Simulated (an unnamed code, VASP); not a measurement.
# TiO2 in two plane-wave programs, part 2 of 2

Wanted: the spread between two codes on one cell, functional and k mesh. The cell is taken from a series of runs on this material, whose earlier steps may have relaxed, scaled, displaced or heated it; both programs get it as it stands.

VASP 6.6.1 and the unnamed code.

So far: Starting point; VASP: zone-centre phonons, PBE.

## (2) VASP: zone-centre phonons, PBE (continued)

Level of this step: PBE, no spin polarisation; plane waves and PAW (Ti_sv, O) (VASP).

Numbers of over 12 decimals in the logs are rounded to 6 here.

OUTCAR, selected parts (step 2):

```text
ion  position               nearest neighbor table
   1  0.000  0.000  0.353-   3 1.98   2 1.98   3 1.98   2 1.98   3 1.98   2 1.98
   2  0.333  0.667  0.387-   1 1.98   1 1.98   1 1.98
   3  0.667  0.333  0.319-   1 1.98   1 1.98   1 1.98

  LATTYP: Found a hexagonal cell.
 ALAT       =     2.9894192626
 C/A-ratio  =     9.4693977369

 Subroutine GETGRP returns: Found 12 space group operations
 (whereof  6 operations were pure point group operations)

The static configuration has the point symmetry C_3v.
 The point group associated with its full space group is D_3d.

 Found     19 irreducible k-points:

   k-points           NKPTS =     19   k-points in BZ     NKDIM =     19   number of bands    NBANDS=     18

   dimension x,y,z NGX =    24 NGY =   24 NGZ =  240
   dimension x,y,z NGXF=    48 NGYF=   48 NGZF=  480

   ENCUT  =  600.0 eV  44.10 Ry    6.64 a.u.   5.97  5.97 56.54*2*pi/ulx,y,z

   NELECT =      24.0000    total number of electrons

 k-points in reciprocal lattice and weights: Automatic mesh
   0.00000000  0.00000000  0.00000000       0.007
   0.08333333  0.00000000  0.00000000       0.042
   0.16666667  0.00000000  0.00000000       0.042
   0.25000000 -0.00000000  0.00000000       0.042
   0.33333333  0.00000000  0.00000000       0.042
   0.41666667  0.00000000  0.00000000       0.042
   0.50000000 -0.00000000  0.00000000       0.021
   0.08333333  0.08333333  0.00000000       0.042
   0.16666667  0.08333333  0.00000000       0.083
[...]
0.33333333  0.25000000  0.00000000       0.083
   0.33333333  0.33333333  0.00000000       0.014

 average (electrostatic) potential at core
       1 -86.9888       2 -80.0840       3 -80.0840

  Total        0.1425752      0.1425752      0.0223970     -0.0000000     -0.0000000      0.0000000
  in kB        1.0426563      1.0426563      0.1637902     -0.0000000     -0.0000000      0.0000000
  external PRESSURE =       0.7497009 kB  Pullay stress =       0.0000000 kB

  energy-cutoff  :      600.00
  volume of cell :      219.09
      direct lattice vectors                 reciprocal lattice vectors
     2.989419263  0.000000000  0.000000000     0.334513132  0.193131247  0.000000000
    -1.494709631  2.588913024  0.000000000     0.000000000  0.386262493  0.000000000
     0.000000000  0.000000000 28.308000000     0.000000000  0.000000000  0.035325703

 POSITION                                       TOTAL-FORCE (eV/Angst)
 -----------------------------------------------------------------------------------
      0.00000      0.00000     10.00000        -0.000000      0.000000     -0.000000
     -0.00000      1.72594     10.96484         0.000000     -0.000000      0.055946
      1.49471      0.86297      9.03516        -0.000000      0.000000     -0.055946
 -----------------------------------------------------------------------------------
    total drift:                               -0.000000     -0.000000      0.000056

 MACROSCOPIC STATIC DIELECTRIC TENSOR (including local field effects in DFT)
 ------------------------------------------------------
           2.013803     0.000000     0.000000
           0.000000     2.013803     0.000000
           0.000000     0.000000     1.118903
 ------------------------------------------------------

 PIEZOELECTRIC TENSOR (including local field effects)  for field in x, y, z        (C/m^2)
          XX          YY          ZZ          XY          YZ          ZX
  --------------------------------------------------------------------------------
  x     0.00000     0.00000     0.00000    -0.00000     0.00000    -0.00000
  y    -0.00000    -0.00000     0.00000     0.00000     0.00000     0.00000
  z    -0.00000    -0.00000    -0.00000     0.00000     0.00000     0.00000

 BORN EFFECTIVE CHARGES (including local field effects) (in |e|, cummulative output)
 ---------------------------------------------------------------------------------
 ion    1
    1     7.06051     0.00000     0.00000
    2     0.00000     7.06051     0.00000
    3     0.00000     0.00000     0.77434
 ion    2
    1    -3.53025    -0.00000     0.00000
    2     0.00000    -3.53025     0.00000
    3     0.00000     0.00000    -0.38717
 ion    3
    1    -3.53025     0.00000    -0.00000
    2     0.00000    -3.53025     0.00000
    3     0.00000    -0.00000    -0.38717

 Eigenvectors and eigenvalues of the dynamical matrix
 ----------------------------------------------------

   1 f  =   18.413437 THz   115.695035 2PiTHz  614.206134 cm-1    76.151821 meV
             X         Y         Z           dx          dy          dz
      0.000000  0.000000 10.000000    -0.000000    0.000000   -0.632595
     -0.000000  1.725942 10.964841    -0.000000    0.000000    0.547642
      1.494710  0.862971  9.035159     0.000000   -0.000000    0.547642

   2 f  =   17.341346 THz   108.958891 2PiTHz  578.445042 cm-1    71.718013 meV
             X         Y         Z           dx          dy          dz
      0.000000  0.000000 10.000000    -0.000000    0.000000   -0.000000
     -0.000000  1.725942 10.964841    -0.000000    0.000000    0.707107
      1.494710  0.862971  9.035159     0.000000   -0.000000   -0.707107

   3 f  =   14.555258 THz    91.453386 2PiTHz  485.511159 cm-1    60.195685 meV
             X         Y         Z           dx          dy          dz
      0.000000  0.000000 10.000000    -0.000000   -0.000000    0.000000
     -0.000000  1.725942 10.964841     0.000007   -0.707107    0.000000
      1.494710  0.862971  9.035159    -0.000007    0.707107    0.000000

   4 f  =   14.555258 THz    91.453386 2PiTHz  485.511159 cm-1    60.195685 meV
             X         Y         Z           dx          dy          dz
      0.000000  0.000000 10.000000    -0.000000   -0.000000   -0.000000
     -0.000000  1.725942 10.964841     0.707107    0.000007    0.000000
      1.494710  0.862971  9.035159    -0.707107   -0.000007   -0.000000

   5 f  =    4.062404 THz    25.524838 2PiTHz  135.507218 cm-1    16.800746 meV
             X         Y         Z           dx          dy          dz
      0.000000  0.000000 10.000000    -0.000041   -0.632674    0.000000
     -0.000000  1.725942 10.964841     0.000035    0.547596    0.000000
      1.494710  0.862971  9.035159     0.000035    0.547596    0.000000

   6 f  =    4.062404 THz    25.524838 2PiTHz  135.507218 cm-1    16.800746 meV
             X         Y         Z           dx          dy          dz
      0.000000  0.000000 10.000000     0.632674   -0.000041   -0.000000
     -0.000000  1.725942 10.964841    -0.547596    0.000035   -0.000000
      1.494710  0.862971  9.035159    -0.547596    0.000035   -0.000000

   7 f/i=    0.001346 THz     0.008459 2PiTHz    0.044905 cm-1     0.005568 meV
             X         Y         Z           dx          dy          dz
      0.000000  0.000000 10.000000     0.614593    0.471169    0.000000
     -0.000000  1.725942 10.964841     0.355039    0.272186    0.000000
      1.494710  0.862971  9.035159     0.355039    0.272186    0.000000

   8 f/i=    0.001346 THz     0.008459 2PiTHz    0.044905 cm-1     0.005568 meV
             X         Y         Z           dx          dy          dz
      0.000000  0.000000 10.000000    -0.471169    0.614593    0.000000
     -0.000000  1.725942 10.964841    -0.272186    0.355039    0.000000
      1.494710  0.862971  9.035159    -0.272186    0.355039    0.000000

   9 f/i=    0.007979 THz     0.050131 2PiTHz    0.266140 cm-1     0.032997 meV
             X         Y         Z           dx          dy          dz
      0.000000  0.000000 10.000000    -0.000000   -0.000000    0.774483
     -0.000000  1.725942 10.964841    -0.000000   -0.000000    0.447312
      1.494710  0.862971  9.035159    -0.000000   -0.000000    0.447312

 MACROSCOPIC STATIC DIELECTRIC TENSOR IONIC CONTRIBUTION
 ------------------------------------------------------
          31.801671    -0.000000     0.000000
          -0.000000    31.801671    -0.000000
           0.000000    -0.000000     0.018620
 ------------------------------------------------------

 ELASTIC MODULI CONTR FROM IONIC RELAXATION (kBar)
 Direction    XX          YY          ZZ          XY          YZ          ZX
 --------------------------------------------------------------------------------
 XX        -113.7450   -110.1422   -172.2426     -0.0000     17.0637      0.0000
 YY        -110.1422   -113.7450   -172.2426     -0.0000    -17.0637      0.0000
 ZZ        -172.2426   -172.2426   -265.0219     -0.0000      0.0000      0.0000
 XY          -0.0000     -0.0000     -0.0000     -1.8014      0.0000     19.4802
 YZ          17.0637    -17.0637      0.0000      0.0000   -161.6363     -0.0000
 ZX           0.0000      0.0000      0.0000     19.4802     -0.0000   -210.6578
 --------------------------------------------------------------------------------

 PIEZOELECTRIC TENSOR IONIC CONTR  for field in x, y, z        (C/m^2)
          XX          YY          ZZ          XY          YZ          ZX
  --------------------------------------------------------------------------------
  x     0.00000     0.00000     0.00000    -0.00000     0.00000     0.00000
  y     0.00000     0.00000     0.00000     0.00000     0.00000    -0.00000
  z     0.00000     0.00000     0.00000     0.00000     0.00000    -0.00000
```

## (3) the unnamed code: zone-centre phonons, PBE

The unnamed code runs on its default PAW (the set named soft_2) files.

The same cell, functional and mesh now go to the unnamed code, which takes its cutoff from its data sets.

input.yaml

```yaml
crystal:
  lattice:
    - [2.9894192626, 0.0, 0.0]
    - [-1.4947096313, 2.588913024, 0.0]
    - [0.0, 0.0, 28.308]
  atoms:
    - { symbol: Ti, position: [0.0, 0.0, 0.3532570298] }
    - { symbol: O, position: [0.3333333333, 0.6666666667, 0.3873407215] }
    - { symbol: O, position: [0.6666666667, 0.3333333333, 0.3191733381] }
  periodic: [true, true, false]
kpoints:
  mp_grid: { grid: [12, 12, 1] }
hamiltonian:
  xc: pbe
scf:
  occupations: { method: fixed }
output:
  eigenvalues: true
phonons:
  method: dfpt
  dielectric: true
  raman: true
```

On the command line:

```
dft run input.yaml --threads 8 --pin off --max-ram 14336MiB --backend cpu --events-out ev --progress --plain --runs-dir out
```

The program printed:

```text
Warning: phonons.dielectric: true without phonons.rigid_motions: the static dielectric tensor ε⁰ will be withheld (ε∞, Z* and the rows of modes are given); for a crystal or a slab, whose only rigid motions are the translations, set phonons.rigid_motions: translations
Warning: crystal.symmetry: narrowed to the stabiliser of the run's FFT grids — unitary ops 12 → 6. A phonons.method: dfpt run fills in the rows of the dynamical matrix that it does not solve by its symmetry operations, which is exact only for operations that map its FFT grids onto themselves: filled in by any other, the frequencies could depend on the order in which like atoms are typed, or, by more than the grids' own error, on where the crystal sits among the grids' points. Excluded: 6 operations. The run can therefore solve more perturbations, solve them on more k-points, or both, and cost more. [rest of the remark cut]
Engine: dft, aarch64-unknown-linux-gnu
Pseudopotentials: kind: paw
Pseudopotential: Ti, paw, valence charge 12, recommended cutoff 420 eV (normal), Ti.paw
Pseudopotential: O, paw, valence charge 6, recommended cutoff 420 eV (normal), O.paw
Functional definition: PBE
  parameter kappa = 0.804
  parameter beta = 0.066725
  exchange = pbe_x(kappa = kappa, mu = beta*pi^2/3)
  correlation = pbe_c(beta = beta)
Crystal: 3 atoms, lattice volume = 219.085 Å³
Basis set: ecut = 420 eV, 4187 PW (Γ), exchange–correlation on 40×40×384 points (8 copies of the dense FFT grid, shifted against one another)
Bands: 16, of which v1, the nominal top of the filled ones, is band 12 counted from 1 (11 counted from 0)
Symmetry: 12 space group operations
k-points: 43 of 144 (irreducible under 2 space group operations, time reversal used)
Non-local potential: Ti, projectors of the file, l = 0: 3, l = 1: 2, l = 2: 3, l = 3: 1
Non-local potential: O, projectors of the file, l = 0: 2, l = 1: 2, l = 2: 1
PAW form: soft (Blöchl's): semilocal exchange-correlation on the pseudo side does not see the compensation charge
PAW one-centre angular grid: Ti, 590 points (default); XC on 64 Gauss nodes
PAW one-centre angular grid: O, 110 points (default); XC on 64 Gauss nodes
Initial density: superposition of atomic densities (neutral atoms: chi_scale 0, normalization atom), corrected by the library's trained network
Initial wavefunctions: pseudopotential atomic-orbital guess
Functional: x = pbe(κ = 0.804, μ = 0.219515), c = pbe(β = 0.066725)
SCF iter   1: F=—  HF=-3638.318531 eV  |F-HF|=—  |Δ(HF+E_count)|=         —  Δρ=2.17e-3  dr2=3.85e-3  ethr=1.77e-3  ⟨swp⟩=6.3  Hψ=4175  notcnv=0  defer=64
preconditioner: auto → none  [insulator: Δε(μ)=2.711 eV  Ē_g=9.918 eV  n_scr=16 (ndim 8)  ℏωp=10.0 eV  f_vac=0.824  ε∞_Penn≈2.0]
SCF iter   2: F=—  HF=-3638.318627 eV  |F-HF|=—  |Δ(HF+E_count)|=   9.66e-5  Δρ=1.55e-3  dr2=4.26e-3  ethr=1.61e-5  ⟨swp⟩=4.5  Hψ=2148  notcnv=0  defer=86
SCF iter   3: F=—  HF=-3638.318525 eV  |F-HF|=—  |Δ(HF+E_count)|=   1.03e-4  Δρ=1.18e-3  dr2=2.83e-3  ethr=1.61e-5  ⟨swp⟩=3.5  Hψ=1412  notcnv=0  defer=85
SCF iter   4: F=—  HF=-3638.318251 eV  |F-HF|=—  |Δ(HF+E_count)|=   2.74e-4  Δρ=2.94e-4  dr2=1.47e-4  ethr=1.18e-5  ⟨swp⟩=2.5  Hψ=1056  notcnv=0  defer=85
SCF iter   5: F=—  HF=-3638.318315 eV  |F-HF|=—  |Δ(HF+E_count)|=   6.36e-5  Δρ=5.90e-5  dr2=4.56e-6  ethr=6.13e-7  ⟨swp⟩=3.2  Hψ=1428  notcnv=0  defer=85
SCF iter   6: F=—  HF=-3638.318317 eV  |F-HF|=—  |Δ(HF+E_count)|=   2.85e-6  Δρ=2.81e-5  dr2=1.09e-6  ethr=1.90e-8  ⟨swp⟩=3.2  Hψ=1266  notcnv=0  defer=85
SCF iter   7: F=—  HF=-3638.318387 eV  |F-HF|=—  |Δ(HF+E_count)|=   7.00e-5  Δρ=3.97e-6  dr2=2.29e-8  ethr=4.53e-9  ⟨swp⟩=3.2  Hψ=1394  notcnv=0  defer=85
SCF iter   8: F=—  HF=-3638.318387 eV  |F-HF|=—  |Δ(HF+E_count)|=   1.69e-9  Δρ=1.73e-6  dr2=4.71e-9  ethr=9.54e-11  ⟨swp⟩=3.3  Hψ=1404  notcnv=0  defer=84
SCF iter   9: F=-3638.318387 eV  HF=-3638.318387 eV  |F-HF|=5.55e-11  |Δ(HF+E_count)|=  1.98e-10  Δρ=1.84e-7  dr2=3.42e-11  ethr=1.00e-12  ⟨swp⟩=17.1  Hψ=7107  notcnv=0
SCF 1 converged in 9 iterations: F = -3638.318387 eV  dr2 = 3.42e-11
  greatest PAW one-centre occupation: 0.999 electrons in one spin orbital (limit 2), on the Ti atom at site 0 (counted from 0), in its partial waves of l = 0
DFPT response loops at Γ: preconditioner auto → none (the input reference at scf.mixing.eps_inf says where Resta's filter doesn't serve); β = 0.50; Broyden in place of MSR1
── the response to a field inside a basis, on 18×18×2 k-points: an SCF that follows is theirs, and a resumed run solves both again ──
Bands: 13, of which v1, the nominal top of the filled ones, is band 12 counted from 1 (11 counted from 0)
k-points: 171 of 648 (irreducible under 2 space group operations, time reversal used)
Initial density: handed on by an earlier stage of this run
Initial wavefunctions: pseudopotential atomic-orbital guess (no wavefunctions were taken with the density)
Eigensolver: Dense (171 Hₖ)
SCF iter   1: F=—  HF=-3638.319089 eV  |F-HF|=—  |Δ(HF+E_count)|=         —  Δρ=1.78e-4  dr2=1.38e-5  ethr=1.00e-1
preconditioner: auto → none  [insulator: Δε(μ)=2.721 eV  Ē_g=8.822 eV  n_scr=16 (ndim 8)  ℏωp=10.0 eV  f_vac=0.822  ε∞_Penn≈2.3]
SCF iter   2: F=—  HF=-3638.319092 eV  |F-HF|=—  |Δ(HF+E_count)|=   3.12e-6  Δρ=9.69e-5  dr2=1.50e-5  ethr=5.76e-8
SCF iter   3: F=—  HF=-3638.319094 eV  |F-HF|=—  |Δ(HF+E_count)|=   2.36e-6  Δρ=9.85e-5  dr2=1.82e-5  ethr=5.76e-8
SCF iter   4: F=—  HF=-3638.319091 eV  |F-HF|=—  |Δ(HF+E_count)|=   2.73e-6  Δρ=1.24e-5  dr2=1.13e-7  ethr=5.76e-8
SCF iter   5: F=—  HF=-3638.319092 eV  |F-HF|=—  |Δ(HF+E_count)|=   6.37e-8  Δρ=2.65e-6  dr2=3.77e-9  ethr=4.72e-10
SCF iter   6: F=-3638.319092 eV  HF=-3638.319092 eV  |F-HF|=1.09e-11  |Δ(HF+E_count)|=   4.07e-9  Δρ=1.37e-7  dr2=2.15e-11  ethr=1.57e-11
SCF 1 converged in 6 iterations: F = -3638.319092 eV  dr2 = 2.15e-11
DFPT response loops at Γ: mixed as the last ones told, above
DFPT response loops at Γ: mixed as the last ones told, above
SCF converged after 9 iterations
Free energy (F): -3638.318387 eV
Harris-Foulkes:  -3638.318387 eV  (|F-HF|=5.55e-11)
Internal energy: -3638.318387 eV  (E = F + TS)
E sigma→0 (E₀):  -3638.318387 eV
Fermi energy:    -8.307687 eV
--- Per-component energies (eV) ---
  E_band       = -597.985496
  E_kinetic    = 622.114229
  E_local      = -42782.825972  (includes V_loc(G=0)·N_el)
  E_nonlocal   = 98.328442
  E_hartree    = 21006.796737
  E_xc         = -246.083097
  E_vxc        = -311.591898  (∫ρ·V_xc dr)
  E_paw        = -1360.703543  (= ΣΔE_a)
  E_vpaw       = -237.608649  (= ΣTr[D̂ρ^β])
  E_aug_tail   = 0.005130  (compensation charges beyond the density's cutoff)
  E_ewald      = 19024.049687
  E_smearing   = -0.000000  (= −TS)
  E_closure    = -0.000000  (closes the sum)
  Σ components = -3638.318387   (vs F -3638.318387, Δ=0.00e0)
--- Band table (eV; the first three rows and the last of 43) ---
  k-point 0: bands = [... 8 lower, -11.9082, -8.9351, -8.4712, -8.4712, -5.5804, -5.5804, -3.8743, -1.3977]
  k-point 1: bands = [... 8 lower, -11.8277, -8.8789, -8.7338, -8.6256, -5.4807, -5.4140, -3.9013, -1.6472]
  k-point 2: bands = [... 8 lower, -11.5624, -9.6225, -8.9632, -8.4798, -5.3112, -5.0555, -3.9935, -2.0954]
  k-point 42: bands = [... 8 lower, -10.7830, -10.0706, -9.9237, -8.8174, -5.0955, -4.4874, -4.3766, -2.0475]
--- Phonons (Γ-DFPT): 6 representative perturbations + reference, on 43 of 144 k-points (Σ response iterations 29) ---
  ASR residual: 2.272e-4 → 0.000e0 eV/Å²; symmetrization residual: 1.473e-5 eV/Å²
  The last average, over the group as it would stand without the narrowing to the FFT grids, took up to 3.588e-6 eV/Å² of the zone centre's force constants
  ASR residual per site (eV/Å²): 6.95e-5 2.23e-4 2.27e-4
  Γ frequencies (cm⁻¹): 0.00 0.00 0.00 113.24 113.24 480.22 480.22 576.97 617.41
  ε∞ (high-frequency dielectric tensor):
        2.005440     0.000000     0.000000
        0.000000     2.005440     0.000000
        0.000000     0.000000     1.106299
  α∞ (the layer's polarisability for a field applied outside it; Å, Gaussian; ε∞ is over the cell's 28.308 Å):
        2.264934     0.000000     0.000000
        0.000000     2.264934     0.000000
        0.000000     0.000000     0.239457
  ε⁰ (static dielectric tensor): not given — the deck does not say what the cell's rigid motions are, and on a molecule in a box or a wire the rigid rotations would enter the sum over the modes at Γ. For a crystal or a slab, whose only rigid motions are the translations, set phonons.rigid_motions: translations.
  Born effective charges Z* (e; rows j = field, columns β = displacement):
    site 0:
         7.03189    0.00000   -0.00000
        -0.00000    7.03189    0.00000
         0.00000    0.00000    0.69794
    site 1:
        -3.51594    0.00000    0.00000
         0.00000   -3.51594   -0.00000
        -0.00000   -0.00000   -0.34897
    site 2:
        -3.51594   -0.00000    0.00000
         0.00000   -3.51594   -0.00000
         0.00000   -0.00000   -0.34897
  Z* charge neutrality: 1.768e-3 e pre-enforcement
  solved inside a basis spanned on kpoints, on 18×18×2 k-points: ε∞ is read to err by 4.7e-3, Z* by 2.5e-2 e (field_mesh: kpoints solves on kpoints); Z* is corrected for what the basis lacks
  Raman tensors (in the event stream and the table raman_tensors.tsv): an entry may err by 1.0e-1 Å², one of the second-order susceptibility by 3.3e-21 pm/V (basis, points and sum rule); their sum over the sites missed zero by 1.776e-15 Å² ahead of its enforcement
  optical modes at Γ without the LO–TO term, one row a degenerate level:
      ω (cm⁻¹)  modes    IR ((D/Å)²/amu)  static Raman (Å⁴/amu)  depolarisation
        113.24      2           118.9689                 0.0000               —
        480.22      2             0.0000               205.2209           0.750
        576.97      1             0.0000                85.6685           0.098
        617.41      1             0.5860                 0.0000               —
```

It took 2.2 min on 8 threads of Arm Neoverse V2, shared host; peak memory 2.8 GiB.

## (4) Comparison

Known differences besides the potentials themselves: fixed occupations in the unnamed code, narrow Gaussian smearing in VASP; the unnamed code cuts the interaction across the vacuum, VASP repeats the sheet without a dipole correction; VASP's response is taken on the typed mesh, the unnamed code refines its own for the field response alone; the cutoff is 420 eV in the unnamed code and 600 eV in VASP. Total energies have different zeros and are not compared.

Compared:

```
                  quantity  unnamed  VASP  difference
optical mode 1 to 2 (cm⁻¹)   113.2  135.5    -16.43 %
optical mode 3 to 4 (cm⁻¹)   480.2  485.5     -1.09 %
     optical mode 5 (cm⁻¹)   577.0  578.4     -0.26 %
     optical mode 6 (cm⁻¹)   617.4  614.2     +0.52 %
```

Not compared: the dielectric constant (it scales with the vacuum, whose height the programs need not share). Modes are paired by rising frequency, not by their patterns, so a pair may set unlike modes beside each other; they are those without the splitting of longitudinal modes. Where the cell holds vacuum, a pressure given here is an average over it and none of the material.

## (5) Outcome

```json
{"r.m.s. difference of the optical zone-centre modes, each program's sorted by frequency (zone-centre phonons, PBE)": "13 cm⁻¹", "difference in optical mode 1 to 2 (zone-centre phonons, PBE)": "-16.4 %"}
```

The r.m.s. difference of the optical zone-centre modes, each program's sorted by frequency is 13 cm⁻¹ (zone-centre phonons, PBE). Among the rows given in per cent, the largest difference of the zone-centre phonons, PBE pair is in optical mode 1 to 2, -16.4 %. What causes the difference of the zone-centre phonons, PBE pair stays open here. How closely two codes agree says nothing of how well the functional describes the real material.

[Lines on the potential files, build, host, timing and source positions are cut from VASP's logs without a mark.]

[Logs are printed without paths, hosts, clocks, repeated set-up lines and the standing remarks that a program may print on its own settings, such as how far it seeks lower states.]

[Hosts, paths, dates, database ids (printed as entryN), source tags and the programs' standing remarks are cut or masked in the printed files.]

[VASP runs that did not converge can be left out without a line of their own.]
